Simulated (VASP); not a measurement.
```xyz
2
Lattice="0.0000 2.0400 2.0400 2.0400 0.0000 2.0400 2.0400 2.0400 0.0000" Properties=species:S:1:pos:R:3 pbc="T T T"
V      0.0000     0.0000     0.0000
N      2.0400     2.0400     2.0400
```

The numbers are results of PW91 GGA, VASP's PBE PAW potentials (set 64) (plane waves; VASP), not measurements. Settings: 520 eV cut-off, 15×15×15 Γ-centred mesh, first-order Methfessel-Paxton smearing of 0.10 eV, potentials V_sv N.

Task: Give the stress tensor in GPa (positive for a compressed cell).

Result: 
```
10.14   0.00   0.00
 0.00  10.14   0.00
 0.00   0.00  10.14
```
The pressure is its mean diagonal, 10.14 GPa.

The compound is VN in the rock salt structure, which distorts at low temperature. This cell is one point of a volume scan, at 0.97 of the reference volume. The run is not spin-polarised, so no magnetic state was tried. VASP warned that the highest band is occupied, so more bands are needed.
